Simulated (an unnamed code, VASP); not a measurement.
# CdSe: VASP beside the unnamed code, part 3 of 3

Aim: how closely do two programs agree when they are given the same cell, functional and k mesh? The cell is taken from a series of runs on this material, whose earlier steps may have relaxed, scaled, displaced or heated it; both programs get it as it stands.

VASP 6.6.1 and the unnamed code.

So far: VASP: zone-centre phonons, PBEsol, pair 1; the unnamed code: zone-centre phonons, PBEsol, pair 1; Differences; the unnamed code: zone-centre phonons, PBEsol, pair 2; VASP: zone-centre phonons, PBEsol, pair 2; Side by side.

### 8. The unnamed code: zone-centre phonons, PBEsol, pair 3

Level of this step: the unnamed code beside VASP: Kohn-Sham DFT, plane waves, PBEsol (unnamed code).

Second derivatives magnify differences that forces hide, and they need a tight electronic threshold.

The cell is taken from a series of runs on this material, whose earlier steps may have relaxed, scaled, displaced or heated it; both programs get it as it stands.

Input file input.yaml:

```yaml
crystal:
  lattice:
    - [4.36145681, 0.0, 0.0]
    - [-2.180728405, 3.7015897471, 0.0]
    - [0.0, 0.0, 24.4]
  atoms:
    - { symbol: Cd, position: [0.3316911804, 0.6633823608, 0.4176641088] }
    - { symbol: Se, position: [0.6683088196, 0.3366176392, 0.4020080224] }
  periodic: [true, true, false]
kpoints:
  mp_grid: { grid: [9, 9, 1] }
hamiltonian:
  xc: pbesol
  pseudopotentials: { kind: paw, paw: { folder: soft_1 }, xc_functional: pbe }
scf:
  occupations: { method: fixed }
output:
  eigenvalues: true
phonons:
  method: dfpt
```

Command:

```console
$ dft run input.yaml --threads 4 --pin off --max-ram 16384MiB --backend cpu --events-out ev --progress --plain --runs-dir out
```

Numbers of over 12 decimals in the logs are rounded to 6 here.

The log of the run:

```text
[...]
Crystal: 2 atoms, lattice volume = 393.922 Å³
Basis set: ecut = 420 eV, 7711 PW (Γ), exchange–correlation on 60×60×360 points (8 copies of the dense FFT grid, shifted against one another)
Bands: 22, of which v1, the nominal top of the filled ones, is band 18 counted from 1 (17 counted from 0)
Symmetry: 2 space group operations
k-points: 25 of 81 (time reversal used)
[...]
k-point 2: bands = [... 14 lower, -12.8443, -7.7144, -6.6075, -6.2855, -2.7294, -0.8778 (-0.8779°), 0.1778, 0.4723]
  k-point 24: bands = [... 14 lower, -12.7422, -8.9736, -7.3411, -6.1363, -1.8244, -0.3971 (-0.3971°), 0.4696, 1.2372]
  ° read free of the cell's end (the report's vacuum.weakly_bound_levels)
[...]
ASR residual: 6.888e-5 → 0.000e0 eV/Å²; symmetrization residual: 1.001e-5 eV/Å²
  ASR residual per site (eV/Å²): 6.89e-5 3.27e-5
  Γ frequencies (cm⁻¹): 0.00 0.00 0.00 66.94 217.07 219.80
[...]
[key lines of the parts left out:]
SCF converged after 11 iterations
Free energy (F): -13608.834932 eV
Fermi energy:    -5.528815 eV
```

Run time: 47 s. Hardware: 4 threads of Arm Neoverse V1, shared host; peak memory 1.2 GiB.

### 9. VASP: zone-centre phonons, PBEsol, pair 3

The same cell, functional and mesh now go to VASP, with its own data sets.

Input file INCAR:

```
SYSTEM = CdSe
PREC = Accurate
ENCUT = 500
EDIFF = 1E-08
NELM = 120
ISMEAR = 0
SIGMA = 0.01
LREAL = .FALSE.
ALGO = Normal
GGA = PS
NBANDS = 15
LORBIT = 11
LWAVE = .FALSE.
LCHARG = .FALSE.
ISIF = 2
IBRION = 8
LASPH = .TRUE.
GGA_COMPAT = .FALSE.
EFERMI = MIDGAP
NELMDL = -8
KPAR = 2
```

Input file POSCAR:

```
CdSe
1.0
    4.3614568100      0.0000000000      0.0000000000
   -2.1807284050      3.7015897471      0.0000000000
    0.0000000000      0.0000000000     24.4000000000
Cd Se
1 1
Direct
    0.3316911804      0.6633823608      0.4176641088
    0.6683088196      0.3366176392      0.4020080224
```

Input file KPOINTS:

```
Automatic mesh
0
Gamma
9 9 1
0 0 0
```

Potentials, in the order of the species: Cd and Se (PBE family, release 64).

Command:

```console
$ mpirun -np 2 vasp_std
```

The log of the run:

```text
[... set-up lines as in an earlier step ...]
 entering main loop
       N       E                     dE             d eps       ncg     rms          rms(c)
DAV:   1     0.143345692730E+03    0.14335E+03   -0.51262E+03   750   0.774E+02
DAV:   2     0.851582958418E+01   -0.13483E+03   -0.12365E+03   999   0.181E+02
DAV:   3    -0.581173528640E+01   -0.14328E+02   -0.14116E+02   821   0.765E+01
DAV:   4    -0.609157686679E+01   -0.27984E+00   -0.27944E+00  1002   0.107E+01
[...]
DAV:  27    -0.552650967264E+01   -0.38768E-07    0.10724E-09   732   0.457E-05    0.147E-05
DAV:  28    -0.552650969244E+01   -0.19802E-07    0.11269E-09   662   0.519E-05    0.113E-05
DAV:  29    -0.552650969610E+01   -0.36587E-08    0.13049E-09   690   0.290E-05
   1 F= -.55265097E+01 E0= -.55265097E+01  d E =0.000000E+00
 Linear response reoptimize wavefunctions to high precision
DAV:   1    -0.552650969740E+01   -0.12924E-08    0.13456E-09   711   0.911E-06
DAV:   2    -0.552650969733E+01    0.65938E-10    0.13565E-09   718   0.227E-06
[...]
RMM:  10    -0.835656395217E-01   -0.17539E-06   -0.67117E-09  1363   0.426E-05    0.151E-05
RMM:  11    -0.835657471930E-01   -0.10767E-06   -0.48523E-09  1348   0.301E-05    0.492E-06
RMM:  12    -0.835657389768E-01    0.82162E-08   -0.19510E-09  1311   0.723E-06    0.198E-06
 first order change of Fermi-energy   0.73305E+00
 force on displaced ion       2 direction 2 :   0.000  -8.314   0.017
 Linear response progress:
  Degree of freedom:   6/  6
       N       E                     dE             d eps       ncg     rms          rms(c)
RMM:   1    -0.108306504875E+00   -0.10831E+00    0.73291E-02  1736   0.124E+00
RMM:   2    -0.107045595798E+00    0.12609E-02   -0.16550E-03  1182   0.249E-01    0.680E-02
RMM:   3    -0.107086594535E+00   -0.40999E-04   -0.94195E-05  1385   0.584E-02    0.430E-02
RMM:   4    -0.107175114847E+00   -0.88520E-04   -0.59753E-05  1418   0.369E-02    0.134E-02
[...]
RMM:  14    -0.107144235676E+00   -0.54887E-07   -0.34308E-08  1465   0.272E-05    0.746E-06
RMM:  15    -0.107144304088E+00   -0.68413E-07   -0.35153E-08  1527   0.549E-05    0.533E-06
RMM:  16    -0.107144294401E+00    0.96871E-08   -0.70023E-08  1363   0.141E-05    0.311E-06
 first order change of Fermi-energy  -0.67863E+00
 force on displaced ion       2 direction 3 :  -0.000   0.021  -0.709
 Linear response finished
```

Parts of OUTCAR (step 9):

```text
  Total        0.5410248      0.8389103      0.0059425      0.0000000     -0.0001148      0.0000000
  in kB        2.2004833      3.4120583      0.0241696      0.0000000     -0.0004670      0.0000000
  external PRESSURE =       1.8789037 kB  Pullay stress =       0.0000000 kB

 POSITION                                       TOTAL-FORCE (eV/Angst)
 -----------------------------------------------------------------------------------
      0.00000      2.45557     10.19100         0.000000     -0.001051      0.027432
      2.18073      1.24602      9.80900         0.000000      0.001051     -0.027432
 -----------------------------------------------------------------------------------
    total drift:                                0.000000     -0.000361      0.000735

[... 1 part as in an earlier step ...]

[... 1 further part left out ...]
```

### 10. Differences

What differs besides the data sets and the points named for the pairs above, as far as they apply: the data sets hold 36 valence electrons in the unnamed code (on its PAW soft_1 files) and 18 in VASP. Total energies have different zeros and are not compared.

Both answers:

```
             quantity  unnamed  VASP  difference
optical mode 1 (cm⁻¹)    66.9   65.0     +2.99 %
optical mode 2 (cm⁻¹)   217.1  220.8     -1.69 %
optical mode 3 (cm⁻¹)   219.8  223.6     -1.70 %
```

Modes are paired by rising frequency, not by their patterns, so a pair may set unlike modes beside each other; they are those without the splitting of longitudinal modes. Where the cell holds vacuum, a pressure given here is an average over it and none of the material.

### 11. Outcome

| Property | Result |
| --- | --- |
| r.m.s. difference of the optical zone-centre modes, each program's sorted by frequency (zone-centre phonons, PBEsol, pair 1) | 3.3 cm⁻¹ |
| difference in optical mode 1 (zone-centre phonons, PBEsol, pair 1) | +2.6 % |
| r.m.s. difference of the optical zone-centre modes, each program's sorted by frequency (zone-centre phonons, PBEsol, pair 2) | 3.2 cm⁻¹ |
| difference in optical mode 1 (zone-centre phonons, PBEsol, pair 2) | +2.5 % |
| r.m.s. difference of the optical zone-centre modes, each program's sorted by frequency (zone-centre phonons, PBEsol, pair 3) | 3.3 cm⁻¹ |
| difference in optical mode 1 (zone-centre phonons, PBEsol, pair 3) | +3.0 % |

The r.m.s. difference of the optical zone-centre modes, each program's sorted by frequency is 3.3 cm⁻¹ (zone-centre phonons, PBEsol, pair 1). The data sets hold unlike numbers of valence electrons (36 in the unnamed code and 18 in VASP), so part of the differences may come from the potentials. Among the rows given in per cent, the largest difference of the zone-centre phonons, PBEsol, pair 1 pair is in optical mode 1, +2.6 %. Among the rows given in per cent, the largest difference of the zone-centre phonons, PBEsol, pair 2 pair is in optical mode 1, +2.5 %. Among the rows given in per cent, the largest difference of the zone-centre phonons, PBEsol, pair 3 pair is in optical mode 1, +3.0 %. 1 further pair of this series is not shown here. Such differences can come from data sets, numerical settings and the points named under the comparisons, not from the functional's error against experiment.

[Lines on the potential files, build, host, timing and source positions are cut from VASP's logs without a mark.]

[Logs are printed without paths, hosts, clocks, repeated set-up lines and the standing remarks that a program may print on its own settings, such as how far it seeks lower states.]

[Hosts, paths, dates, database ids (printed as entryN), source tags and the programs' standing remarks are cut or masked in the printed files.]

[VASP runs that did not converge can be left out without a line of their own.]
